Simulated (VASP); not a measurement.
# EuIr (Fm-3m) in VASP: notebook, part 2 of 2

VASP 6.6.1. The steps go on from the part before.

### 3 Single point, PBE, collinear spin, typed start

This run uses another cell than the first one, of 24.18 Å³/atom, 1.127 times its volume.

File INCAR:

```
PREC = Accurate ; ENCUT = 520
EDIFF = 1E-6 ; ISMEAR = -1
SIGMA = 0.1 ; LREAL = F
LASPH = T ; NELM = 150
ALGO = Normal ; ISIF = 2
LWAVE = F ; LCHARG = F
ISPIN = 2 ; MAGMOM = 6.3 6.3 -0.4 -0.4
LORBIT = 11 ; LMAXMIX = 6
GGA = PE ; NBANDS = 38
```

File KPOINTS:

```
regular mesh
0
Gamma
  6 6 3
```

File POSCAR:

```
EuIr
1.0
    0.0000000000      2.8917390926      2.8917390926
    2.8917390926      0.0000000000      2.8917390926
    5.7834781828      5.7834781828      0.0000000023
Eu Ir
2 2
Direct
    0.0000000000      0.0000000000      0.0000000000
    0.0000000000      0.0000000000      0.5000000000
    0.5000000000      0.5000000000      0.2500000000
    0.5000000000      0.5000000000      0.7500000000
```

Potentials or basis: VASP PAW PBE potentials, release 64 (Eu, Ir).

The run is started by

```sh
cat potpaw_PBE.64/Eu/POTCAR potpaw_PBE.64/Ir/POTCAR > POTCAR
mpirun -np 1 vasp_std > vasp.out
```

OUTCAR:

```text
PREC = Accurate
   ENCUT = 520
   EDIFF = 1E-6
   ISMEAR = -1
   LREAL = F
   LASPH = T
   NELM = 150
   ISIF = 2
   ISPIN = 2
   LORBIT = 11
   GGA = PE

 ion  position               nearest neighbor table
   1  0.000  0.000  0.000-   3 2.89   4 2.89   3 2.89   4 2.89   4 2.89   3 2.89
   2  0.000  0.000  0.500-   3 2.89   4 2.89   3 2.89   4 2.89   3 2.89   4 2.89
   3  0.500  0.500  0.250-   1 2.89   2 2.89   1 2.89   2 2.89   1 2.89   2 2.89
   4  0.500  0.500  0.750-   1 2.89   2 2.89   1 2.89   2 2.89   2 2.89   1 2.89

  LATTYP: Found a trigonal (rhomboedric) cell.
 ALAT       =     7.0832852423
 COS(alpha) =     0.8333333332

  Lattice vectors:

 A1 = (   5.7834781828,   2.8917390902,  -2.8917390903)
 A2 = (   2.8917390902,   2.8917390902,  -5.7834781829)
 A3 = (   2.8917390902,   5.7834781828,  -2.8917390903)

Analysis of symmetry for initial positions (statically):
=====================================================================
 Subroutine PRICEL returns following result:

  LATTYP: Found a face centered cubic cell.
 ALAT       =     5.7834781852
[... 12 lines left out ...]
 Subroutine GETGRP returns: Found 12 space group operations
 (whereof 12 operations were pure point group operations)
 out of a pool of 12 trial point group operations.

The static configuration has the point symmetry D_3d.

Analysis of symmetry for dynamics (positions and initial velocities):
=====================================================================
 Subroutine PRICEL returns following result:

  LATTYP: Found a face centered cubic cell.
 ALAT       =     5.7834781852
[... 12 lines left out ...]
 Subroutine GETGRP returns: Found 12 space group operations
 (whereof 12 operations were pure point group operations)
 out of a pool of 12 trial point group operations.

The dynamic configuration has the point symmetry D_3d.

Analysis of structural, dynamic, and magnetic symmetry:
=====================================================================
 Subroutine PRICEL returns following result:

  LATTYP: Found a face centered cubic cell.
 ALAT       =     5.7834781852
[... 12 lines left out ...]
 Subroutine GETGRP returns: Found 12 space group operations
 (whereof 12 operations were pure point group operations)
 out of a pool of 12 trial point group operations.

The overall configuration has the point symmetry D_3d.

 Subroutine INISYM returns: Found 12 space group operations
 (whereof 12 operations are pure point group operations),
 and found     2 'primitive' translations

----------------------------------------------------------------------------------------

                                     Primitive cell

  volume of cell :      48.3623

  direct lattice vectors                    reciprocal lattice vectors
     0.000000000  2.891739093  2.891739093    -0.172906332  0.172906332  0.172906332
     2.891739093  0.000000000  2.891739093     0.172906332 -0.172906332  0.172906332
     2.891739091  2.891739091  0.000000001     0.172906332  0.172906332 -0.172906332

  length of vectors
     4.089536644  4.089536644  4.089536642     0.299482552  0.299482552  0.299482552

  position of ions in fractional coordinates (direct lattice)
     0.000000000  0.000000000  0.000000000
     0.500000000  0.500000000  0.500000000

  ion indices of the primitive-cell ions
   primitive index   ion index
                 1           1
                 2           3
[... 83 lines left out ...]
   LREAL  =      F    real-space projection
   EDIFFG = 0.1E-04   stopping-criterion for IOM
   NSW    =      0    number of steps for IOM
   IBRION =     -1    ionic relax: 0-MD 1-quasi-New 2-CG
   NFREE  =      0    steps in history (QN), initial steepest desc. (CG)
   ISIF   =      2    stress and relaxation
   ISYM   =      2    0-nonsym 1-usesym 2-fastsym
   POTIM  = 0.5000    time-step for ionic-motion
   TEBEG  =    0.0;   TEEND  =   0.0 temperature during run
   PSTRESS=    0.0 pullay stress
   NELECT =      52.0000    total number of electrons
   NUPDOWN=      -1.0000    fix difference up-down
   EMIN   =  10.00;   EMAX   =-10.00  energy-range for DOS
   EFERMI =   0.00;   METHOD = LEGACY
   ISMEAR =    -1;   SIGMA  =   0.10  broadening in eV -4-tet -1-fermi 0-gaus
   EFERMI_NEDOS =   21; number of points for ismear=-14 and -15
   IALGO  =     38    algorithm
   IMIX   =      4    mixing-type and parameters
     AMIX     =   0.40;   BMIX     =  1.00
     AMIX_MAG =   1.60;   BMIX_MAG =  1.00
  volume/ion in A,a.u.               =      24.18       163.18
  Fermi-wavevector in a.u.,A,eV,Ry     =   1.331160  2.515527 24.109337  1.771986
  Thomas-Fermi vector in A             =   2.460192
   LORBIT       =     11    0 simple, 1 ext, 2 COOP (PROOUT), +10 PAW based schemes
   GGA     = PE    functional components
   LHFCALC =     F    Hartree Fock is set to
   AEXX    =    0.0000 exact exchange contribution
   IVDW    =     0    specifies the selected vdW correction
   LEPSILON=     F    determine dielectric tensor
   LRPA    =     F    only Hartree local field effects (RPA)
 spin polarized calculation
  energy-cutoff  :      520.00
  volume of cell :       96.72
 maximum number of plane-waves:      2623
   NGX = 15   NGY = 15   NGZ = 31

 number of electron      51.9999997 magnetization      11.9723718

 Free energy of the ion-electron system (eV)
  ---------------------------------------------------
  ext. energy  EPLUGINS =         0.00000000
  ---------------------------------------------------
  free energy    TOTEN  =       -40.54472096 eV

  energy without entropy =      -40.27479599  energy(sigma->0) =      -40.40975848

 E-fermi :   3.5691     XC(G=0): -10.9966

 val. band max:        3.5151702200   @ k =   0.5000   0.0000   0.0000
 cond. band min:       3.5876224088   @ k =   0.0000   0.0000   0.0000
 fundamental gap:      0.0724521889
 Fermi energy:         3.5691263777

 spin component 1

 k-point     1 :       0.0000    0.0000    0.0000
  band No.  band energies     occupation
      1     -37.2250      1.00000
      2     -37.2035      1.00000
      3     -16.0748      1.00000
      4     -15.8175      1.00000
      5     -15.8175      1.00000
      6     -15.7258      1.00000
[... 645 lines left out ...]
     37       6.4348      0.00000
     38       6.4687      0.00000
 Fermi energy:         3.5691263777

 spin component 2

 k-point     1 :       0.0000    0.0000    0.0000
  band No.  band energies     occupation
      1     -34.3273      1.00000
      2     -34.2983      1.00000
      3     -14.0909      1.00000
      4     -13.7524      1.00000
      5     -13.7524      1.00000
      6     -13.6278      1.00000
[... 645 lines left out ...]
     37       7.8544      0.00000
     38       7.9850      0.00000

------------------------ aborting loop because EDIFF is reached ----------------------------------------

  FORCE on cell =-STRESS in cart. coord.  units (eV):
  Direction    XX          YY          ZZ          XY          YZ          ZX
  --------------------------------------------------------------------------------------
  -------------------------------------------------------------------------------------
  Total        0.0524493      0.0524493      0.0524493     -0.0009429      0.0009429      0.0009429
  in kB        0.8687866      0.8687866      0.8687866     -0.0156184      0.0156184      0.0156184
  external PRESSURE =       0.8687866 kB  Pullay stress =       0.0000000 kB

 VOLUME and BASIS-vectors are now :
 -----------------------------------------------------------------------------
  energy-cutoff  :      520.00
  volume of cell :       96.72
      direct lattice vectors                 reciprocal lattice vectors
     0.000000000  2.891739093  2.891739093    -0.172906332  0.172906332  0.172906332
     2.891739093  0.000000000  2.891739093     0.172906332 -0.172906332  0.172906332
     5.783478183  5.783478183  0.000000002     0.086453166  0.086453166 -0.086453166

 POSITION                                       TOTAL-FORCE (eV/Angst)
 -----------------------------------------------------------------------------------
      0.00000      0.00000      0.00000        -0.000000      0.000000      0.000000
      2.89174      2.89174      0.00000        -0.000000      0.000000      0.000000
      2.89174      2.89174      2.89174         0.000000     -0.000000     -0.000000
      5.78348      5.78348      2.89174         0.000000      0.000000      0.000000
 -----------------------------------------------------------------------------------
    total drift:                                0.000000      0.000000      0.000000

  FREE ENERGIE OF THE ION-ELECTRON SYSTEM (eV)
  ---------------------------------------------------
  free  energy   TOTEN  =       -40.5447209596 eV

  energy  without entropy=      -40.2747959938  energy(sigma->0) =      -40.40975848

 total charge

# of ion       s       p       d       f       tot
--------------------------------------------------
    1        2.074   5.703   0.585   6.365  14.727
    2        2.074   5.703   0.585   6.365  14.727
    3        0.817   0.134   7.285   0.000   8.237
    4        0.817   0.134   7.285   0.000   8.237
--------------------------------------------------
tot          5.782  11.675  15.741  12.731  45.928

 magnetization (x)

# of ion       s       p       d       f       tot
--------------------------------------------------
    1       -0.001  -0.101   0.113   6.252   6.263
    2       -0.001  -0.101   0.113   6.252   6.263
    3       -0.045   0.033  -0.574   0.000  -0.586
    4       -0.045   0.033  -0.574   0.000  -0.586
--------------------------------------------------
tot         -0.092  -0.136  -0.922  12.504  11.354
```

OSZICAR:

```text
N       E                     dE             d eps       ncg     rms          rms(c)
DAV:   1     0.437448720637E+03    0.43745E+03   -0.18349E+04  3348   0.597E+03
DAV:   2     0.892053609148E+02   -0.34824E+03   -0.30588E+03  3470   0.629E+02
DAV:   3    -0.182657205076E+02   -0.10747E+03   -0.97743E+02  3542   0.246E+02
DAV:   4    -0.329550391807E+02   -0.14689E+02   -0.13966E+02  4430   0.941E+01
[... 12 lines left out ...]
DAV:  89    -0.405447712425E+02    0.29649E-04   -0.53334E-05  4552   0.103E-01    0.575E-01
DAV:  90    -0.405447325367E+02    0.38706E-04   -0.79494E-05  4534   0.242E-01    0.315E-01
DAV:  91    -0.405447167990E+02    0.15738E-04   -0.76111E-05  4332   0.832E-02    0.109E-01
DAV:  92    -0.405447205456E+02   -0.37467E-05   -0.14537E-05  3356   0.566E-02    0.916E-02
DAV:  93    -0.405447209596E+02   -0.41400E-06   -0.35541E-06  2462   0.379E-02
   1 F= -.40544721E+02 E0= -.40409758E+02  d E =-.269925E+00  mag=    11.9711
```

stdout:

```text
POSCAR found type information on POSCAR EuIr
 POSCAR found :  2 types and       4 ions
 scaLAPACK will be used
 LDA part: xc-table for (Slater+PW92), standard interpolation
 -----------------------------------------------------------------------------
|                                                                             |
|           W    W    AA    RRRRR   N    N  II  N    N   GGGG   !!!           |
|           W    W   A  A   R    R  NN   N  II  NN   N  G    G  !!!           |
|           W    W  A    A  R    R  N N  N  II  N N  N  G       !!!           |
|           W WW W  AAAAAA  RRRRR   N  N N  II  N  N N  G  GGG   !            |
|           WW  WW  A    A  R   R   N   NN  II  N   NN  G    G                |
|           W    W  A    A  R    R  N    N  II  N    N   GGGG   !!!           |
|                                                                             |
|     Your reciprocal lattice and k-lattice belong to different lattice       |
|     classes:                                                                |
|                                                                             |
|        The reciprocal lattice is rhombohedral (trigonal),                   |
|        whereas your k-lattice is body-centered cubic.                       |
|                                                                             |
|     Results are often still useful ...                                      |
|                                                                             |
 -----------------------------------------------------------------------------

 POSCAR, INCAR and KPOINTS ok, starting setup
 FFT: planning ... GRIDC
 FFT: planning ... GRID_SOFT
 FFT: planning ... GRID
 WAVECAR not read
 entering main loop
```

Wall time 23 min (1 thread of Intel Xeon Platinum 8488C (Sapphire Rapids), shared host); peak memory 0.35 GiB.

What came out:

```
Free energy                                           : -40.5447 eV
Pressure                                              : 0.1 GPa
Band gap on the k mesh                                : none (metal or under the smearing width)
Net moment                                            : 11.97 μB per cell
Site moments                                          : Eu +6.26; Ir -0.59 μB
Valence electrons inside the program's atomic spheres : Eu 14.73; Ir 8.24
```

Levels at points of the mesh, in eV from the Fermi level:
Spin up:
| k point | band 30 | band 31 | band 32 | band 33 | band 34 | band 35 |
| --- | --- | --- | --- | --- | --- | --- |
| (0.00, 0.00, 0.00) | -0.47 | -0.05 | -0.05 | 0.36 | 0.36 | 0.86 |
| (0.50, 0.00, 0.00) | -0.19 | -0.05 | -0.05 | 0.36 | 0.36 | 0.86 |
Spin down:
```tsv
k point	band 17	band 18	band 19	band 20	band 21	band 22	band 23	band 24
(0.00, 0.00, 0.00)	-1.17	-0.79	-0.73	-0.73	0.02	2.50	2.50	3.82
(0.50, 0.00, 0.00)	-0.73	-0.73	-0.58	-0.58	0.02	2.07	2.50	2.50
```

Caveat: without U or exact exchange the f levels are misplaced, which can close gaps and shift moments and volumes. The state reached can hang on the start; a lower one may exist.
